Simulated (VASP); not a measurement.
**RbPd: density of states with SCAN+D3**

Crystal: RbPd.

```
CELL_PARAMETERS angstrom
0.00000 3.09676 3.09676
3.09676 0.00000 3.09676
3.09676 3.09676 0.00000
ATOMIC_POSITIONS crystal
Rb 0.50000 0.50000 0.50000
Pd 0.00000 0.00000 0.00000
```

The cell was built by a generator and needn't be a form met in nature.

* Program: VASP 6.6.1
* Task: density of states
* Functional: SCAN
* Dispersion: D3
* Potentials or basis: VASP PAW PBE potentials, release 64 (Rb_pv, Pd)
* Cutoff: 500 eV
* k mesh: 6 × 6 × 6
* Occupations: tetrahedron
* Spin: non-collinear spin, random start, spin-orbit coupling
* Starting moments: [[-0.063, -0.021, -0.044], [0.0, -0.0, 0.0]] μB
* Further INCAR settings: ALGO = Normal; EDIFF = 1e-06

- Pressure: 3.4 GPa
- Net moment: 0.00 μB per cell
- Valence electrons inside the program's atomic spheres: Rb 6.52; Pd 9.36
- Dispersion energy per atom: -0.076 eV

Moments on the atoms (μB; x, y, z):
```
Rb  0.00 0.00 0.00
Pd  0.00 0.00 0.00
```

Wall time 21 min on 1 thread of Intel(R) Xeon(R) Platinum 8488C (Sapphire Rapids), with other jobs on the host, peak memory 0.52 GiB.

Caveat: the PAW data sets were made with another functional, which shifts forces and pressure a little.
